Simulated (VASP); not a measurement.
# Li2Pt (P-3m1) in VASP: single point with PBEsol

Aim: the single point of Li2Pt with PBEsol.

Everything below comes from runs of VASP 6.6.1. Logs are shortened: lines on timing, memory, paths and dates and some standing lists are left out, and cuts for length are marked.

## (1) The cell of the first run

It takes space group P-3m1 (No. 164, trigonal). The conventional cell has a = 2.601 Å, b = 2.601 Å, c = 5.707 Å, α = 90.00°, β = 90.00°, γ = 120.00°. Pt (site symmetry -3m) has 6 Li at 2.41 Å and 6 Pt at 2.60 Å within 3.2 Å. Li (site symmetry 3m) has 3 Pt at 2.41 Å and 9 Li at 2.45 to 2.60 Å within 3.2 Å.

## (2) Single point, PBEsol

INCAR reads:

```
SYSTEM = Li2Pt
  PREC = Accurate
  ENCUT = 880
  EDIFF = 1E-6
  ISMEAR = -1
  SIGMA = 0.1
  LREAL = .FALSE.
  LASPH = .TRUE.
  NELM = 120
  ALGO = Normal
  ISIF = 2
  LWAVE = .FALSE.
  LCHARG = .FALSE.
  GGA = PS
  NBANDS = 19
  GGA_COMPAT = .FALSE.
```

KPOINTS reads:

```
Automatic mesh
0
G
  9 9 5
  0 0 0
```

POSCAR reads:

```
Li2Pt
1.0
    2.6007750349      0.0000000000      0.0000000000
   -1.3003875174      2.2523372497      0.0000000000
    0.0000000000      0.0000000000      5.7068835497
Pt Li
1 2
Direct
    0.0000000000      0.0000000000      0.0000000000
    0.3333333333      0.6666666667      0.3306469535
    0.6666666667      0.3333333333      0.6693530465
```

Potentials or basis: VASP PAW PBE potentials, release 64 (Pt_sv_GW, Li_sv).

The run is started by

```sh
$ cat potpaw_PBE.64/Pt_sv_GW/POTCAR potpaw_PBE.64/Li_sv/POTCAR > POTCAR
$ mpirun -np 1 vasp_std > vasp.out
```

OUTCAR:

```text
SYSTEM = Li2Pt
   PREC = Accurate
   ENCUT = 880
   EDIFF = 1E-6
   ISMEAR = -1
   LREAL = .FALSE.
   LASPH = .TRUE.
   NELM = 120
   ISIF = 2
   GGA = PS

 ion  position               nearest neighbor table
   1  0.000  0.000  0.000-   2 2.41   3 2.41   2 2.41   3 2.41   3 2.41   2 2.41
   2  0.333  0.667  0.331-   1 2.41   1 2.41   1 2.41   3 2.45   3 2.45   3 2.45
   3  0.667  0.333  0.669-   1 2.41   1 2.41   1 2.41   2 2.45   2 2.45   2 2.45

  LATTYP: Found a hexagonal cell.
 ALAT       =     2.6007750349
 C/A-ratio  =     2.1943011114

  Lattice vectors:

 A1 = (   2.6007750349,   0.0000000000,   0.0000000000)
 A2 = (  -1.3003875174,   2.2523372497,   0.0000000000)
 A3 = (   0.0000000000,   0.0000000000,   5.7068835497)

Analysis of symmetry for initial positions (statically):
=====================================================================
 Subroutine PRICEL returns:
 Original cell was already a primitive cell.

 Routine SETGRP: Setting up the symmetry group for a
 hexagonal supercell.

 Subroutine GETGRP returns: Found 12 space group operations
 (whereof 12 operations were pure point group operations)
 out of a pool of 24 trial point group operations.

The static configuration has the point symmetry D_3d.

Analysis of symmetry for dynamics (positions and initial velocities):
=====================================================================
 Subroutine PRICEL returns:
 Original cell was already a primitive cell.

 Routine SETGRP: Setting up the symmetry group for a
 hexagonal supercell.

 Subroutine GETGRP returns: Found 12 space group operations
 (whereof 12 operations were pure point group operations)
 out of a pool of 24 trial point group operations.

The dynamic configuration has the point symmetry D_3d.

 Subroutine INISYM returns: Found 12 space group operations
 (whereof 12 operations are pure point group operations),
 and found     1 'primitive' translations

----------------------------------------------------------------------------------------

                                     Primitive cell

  volume of cell :      33.4299

  direct lattice vectors                    reciprocal lattice vectors
     2.600775035  0.000000000  0.000000000     0.384500769  0.221991622  0.000000000
    -1.300387517  2.252337250  0.000000000     0.000000000  0.443983245  0.000000000
     0.000000000  0.000000000  5.706883550     0.000000000  0.000000000  0.175226985

  length of vectors
     2.600775035  2.600775035  5.706883550     0.443983245  0.443983245  0.175226985

  position of ions in fractional coordinates (direct lattice)
     0.000000000  0.000000000  0.000000000
     0.333333333  0.666666667  0.330646954
     0.666666667  0.333333333  0.669353046

  ion indices of the primitive-cell ions
   primitive index   ion index
                 1           1
                 2           2
                 3           3

----------------------------------------------------------------------------------------

 KPOINTS: Automatic mesh

Automatic generation of k-mesh.
 Grid dimensions read from file:
 generate k-points for:    9    9    5

 Generating k-lattice:

  Cartesian coordinates                     Fractional coordinates (reciprocal lattice)
     0.042722308  0.024665736  0.000000000     0.111111111  0.000000000  0.000000000
     0.000000000  0.049331472  0.000000000     0.000000000  0.111111111  0.000000000
     0.000000000  0.000000000  0.035045397     0.000000000  0.000000000  0.200000000

  Length of vectors
     0.049331472  0.049331472  0.035045397

  Shift w.r.t. Gamma in fractional coordinates (k-lattice)
     0.000000000  0.000000000  0.000000000

 Subroutine IBZKPT returns following result:
 ===========================================

 Found     50 irreducible k-points:

 Following reciprocal coordinates:
            Coordinates               Weight
  0.000000  0.000000  0.000000      1.000000
  0.111111 -0.000000  0.000000      6.000000
  0.222222 -0.000000  0.000000      6.000000
  0.333333 -0.000000  0.000000      6.000000
  0.444444 -0.000000  0.000000      6.000000
  0.111111  0.111111  0.000000      6.000000
[... 16 lines left out ...]
  0.222222  0.111111  0.200000     12.000000
 -0.111111  0.333333  0.200000     12.000000
 [... further k-points ...]
   k-points           NKPTS =     50   k-points in BZ     NKDIM =     50   number of bands    NBANDS=     19
   number of dos      NEDOS =    301   number of ions     NIONS =      3
   total plane-waves  NPLWV =  43904
   dimension x,y,z NGX =    28 NGY =   28 NGZ =   56
   dimension x,y,z NGXF=    56 NGYF=   56 NGZF=  112
   ions per type =               1   2
   NGX,Y,Z   is equivalent  to a cutoff of  17.90, 17.90, 16.31 a.u.
   NGXF,Y,Z  is equivalent  to a cutoff of  35.80, 35.80, 32.63 a.u.
 SYSTEM =  Li2Pt
   PREC   = accura    normal or accurate (medium, high low for compatibility)
   ISTART =      0    job   : 0-new  1-cont  2-samecut
   ICHARG =      2    charge: 1-file 2-atom 10-const
   ISPIN  =      1    spin polarized calculation?
   LNONCOLLINEAR =      F non collinear calculations
   LSORBIT =      F    spin-orbit coupling
   LASPH  =      T    aspherical Exc in radial PAW
   ENCUT  =  880.0 eV  64.68 Ry    8.04 a.u.   6.29  6.29 13.80*2*pi/ulx,y,z
   NELM   =    120;   NELMIN=  2; NELMDL= -5     # of ELM steps
   EDIFF  = 0.1E-05   stopping-criterion for ELM
   LREAL  =      F    real-space projection
   EDIFFG = 0.1E-04   stopping-criterion for IOM
   NSW    =      0    number of steps for IOM
   IBRION =     -1    ionic relax: 0-MD 1-quasi-New 2-CG
   NFREE  =      0    steps in history (QN), initial steepest desc. (CG)
   ISIF   =      2    stress and relaxation
   ISYM   =      2    0-nonsym 1-usesym 2-fastsym
   POTIM  = 0.5000    time-step for ionic-motion
   TEBEG  =    0.0;   TEEND  =   0.0 temperature during run
   PSTRESS=    0.0 pullay stress
   NELECT =      24.0000    total number of electrons
   NUPDOWN=      -1.0000    fix difference up-down
   EMIN   =  10.00;   EMAX   =-10.00  energy-range for DOS
   EFERMI =   0.00;   METHOD = LEGACY
   ISMEAR =    -1;   SIGMA  =   0.10  broadening in eV -4-tet -1-fermi 0-gaus
   EFERMI_NEDOS =   21; number of points for ismear=-14 and -15
   IALGO  =     38    algorithm
   IMIX   =      4    mixing-type and parameters
     AMIX     =   0.40;   BMIX     =  1.00
     AMIX_MAG =   1.60;   BMIX_MAG =  1.00
  volume/ion in A,a.u.               =      11.14        75.20
  Fermi-wavevector in a.u.,A,eV,Ry     =   1.465886  2.770123 29.236492  2.148822
  Thomas-Fermi vector in A             =   2.581689
   LORBIT       =      0    0 simple, 1 ext, 2 COOP (PROOUT), +10 PAW based schemes
   GGA     = PS    functional components
   LHFCALC =     F    Hartree Fock is set to
   AEXX    =    0.0000 exact exchange contribution
   IVDW    =     0    specifies the selected vdW correction
   LEPSILON=     F    determine dielectric tensor
   LRPA    =     F    only Hartree local field effects (RPA)
 non-spin polarized calculation
  energy-cutoff  :      880.00
  volume of cell :       33.43
 maximum number of plane-waves:      2019
 NGX is ok and might be reduce to    28
   NGX = 13   NGY = 13   NGZ = 27

 number of electron      23.9999999 magnetization

 Free energy of the ion-electron system (eV)
  ---------------------------------------------------
  ext. energy  EPLUGINS =         0.00000000
  ---------------------------------------------------
  free energy    TOTEN  =       -11.25329455 eV

  energy without entropy =      -11.23420525  energy(sigma->0) =      -11.24374990

 E-fermi :   7.1362     XC(G=0): -11.3947

 val. band max:        7.0896990989   @ k =   0.1111  -0.0000   0.0000
 cond. band min:       7.1508266570   @ k =  -0.1111   0.4444   0.2000
 fundamental gap:      0.0611275581
 Fermi energy:         7.1361745128

 k-point     1 :       0.0000    0.0000    0.0000
  band No.  band energies     occupation
      1     -92.0806      2.00000
      2     -46.0355      2.00000
      3     -45.9281      2.00000
      4     -45.9281      2.00000
      5     -37.9522      2.00000
      6     -37.8380      2.00000
[... 11 lines left out ...]
     18      24.8192      0.00000
     19      24.8220      0.00000

 k-point     2 :       0.1111   -0.0000    0.0000
  band No.  band energies     occupation
      1     -92.0741      2.00000
      2     -46.0234      2.00000
      3     -46.0149      2.00000
      4     -45.9488      2.00000
      5     -37.9394      2.00000
      6     -37.8326      2.00000
[... 11 lines left out ...]
     18      22.7625      0.00000
     19      23.5745      0.00000

 k-point     3 :       0.2222   -0.0000    0.0000
  band No.  band energies     occupation
      1     -92.0576      2.00000
      2     -46.2315      2.00000
      3     -46.0010      2.00000
      4     -45.9927      2.00000
      5     -37.9065      2.00000
      6     -37.8195      2.00000
[... 11 lines left out ...]
     18      20.7304      0.00000
     19      22.4820      0.00000

 k-point     4 :       0.3333   -0.0000    0.0000
  band No.  band energies     occupation
      1     -92.0388      2.00000
      2     -46.4723      2.00000
      3     -46.0599      2.00000
      4     -45.9576      2.00000
      5     -37.8666      2.00000
      6     -37.8071      2.00000
[... 407 lines left out ...]
     18      21.8875      0.00000
     19      23.0692      0.00000

 k-point    23 :       0.2222    0.1111    0.2000
  band No.  band energies     occupation
      1     -92.0450      2.00000
      2     -46.3694      2.00000
      3     -46.0666      2.00000
      4     -45.9691      2.00000
      5     -37.8787      2.00000
      6     -37.8120      2.00000
[... 11 lines left out ...]
     18      21.0057      0.00000
     19      21.6307      0.00000

 k-point    24 :      -0.1111    0.3333    0.2000
  band No.  band energies     occupation
      1     -92.0450      2.00000
      2     -46.3694      2.00000
      3     -46.0666      2.00000
      4     -45.9691      2.00000
      5     -37.8799      2.00000
      6     -37.8109      2.00000
[... 11 lines left out ...]
     18      20.2935      0.00000
     19      22.2557      0.00000

 [... further k-points ...]

------------------------ aborting loop because EDIFF is reached ----------------------------------------

  FORCE on cell =-STRESS in cart. coord.  units (eV):
  Direction    XX          YY          ZZ          XY          YZ          ZX
  --------------------------------------------------------------------------------------
  -------------------------------------------------------------------------------------
  Total        6.2740613      6.2740613      6.3050430      0.0000000     -0.0000000      0.0000000
  in kB      300.6935565    300.6935565    302.1783979      0.0000000     -0.0000000      0.0000000
  external PRESSURE =     301.1885036 kB  Pullay stress =       0.0000000 kB

 VOLUME and BASIS-vectors are now :
 -----------------------------------------------------------------------------
  energy-cutoff  :      880.00
  volume of cell :       33.43
      direct lattice vectors                 reciprocal lattice vectors
     2.600775035  0.000000000  0.000000000     0.384500769  0.221991622  0.000000000
    -1.300387517  2.252337250  0.000000000     0.000000000  0.443983245  0.000000000
     0.000000000  0.000000000  5.706883550     0.000000000  0.000000000  0.175226985

 POSITION                                       TOTAL-FORCE (eV/Angst)
 -----------------------------------------------------------------------------------
      0.00000      0.00000      0.00000        -0.000000      0.000000      0.000000
     -0.00000      1.50156      1.88696         0.000000      0.000000      0.020249
      1.30039      0.75078      3.81992        -0.000000     -0.000000     -0.020249
 -----------------------------------------------------------------------------------
    total drift:                                0.000000     -0.000000     -0.000000

  FREE ENERGIE OF THE ION-ELECTRON SYSTEM (eV)
  ---------------------------------------------------
  free  energy   TOTEN  =       -11.2532945531 eV

  energy  without entropy=      -11.2342052505  energy(sigma->0) =      -11.24374990
```

It took 34 s on 1 thread of Intel Xeon 6975P-C (Granite Rapids), shared host; peak memory 0.24 GiB.

Results:

* Free energy: -11.2533 eV
* Pressure: 30.1 GPa
* Largest force: 0.020 eV/Å
* Band gap on the k mesh: zero (bands 12 and 13 overlap by 4.48 eV)

Forces in eV/Å, atoms in the order of the input:
```
Pt   0.000  0.000  0.000
Li   0.000  0.000  0.020
Li   0.000  0.000 -0.020
```

Stress tensor (GPa, compression positive):
```
30.07  0.00  0.00
 0.00 30.07  0.00
 0.00  0.00 30.22
```

Levels at points of the mesh, in eV from the Fermi level:
| k point | band 8 | band 9 | band 10 | band 11 | band 12 | band 13 | band 14 | band 15 | band 16 | band 17 |
| --- | --- | --- | --- | --- | --- | --- | --- | --- | --- | --- |
| (0.00, 0.00, 0.00) | -5.49 | -4.35 | -4.35 | -1.69 | -1.68 | -1.33 | -1.33 | 10.28 | 14.35 | 15.53 |

Caveat: the cell stands under pressure; the PAW data sets were made with another functional, which shifts forces and pressure a little; spin-orbit coupling is left out, which moves the levels of the heavy elements.

The gap in the log of VASP goes by the Fermi energy; the results here count the filled bands.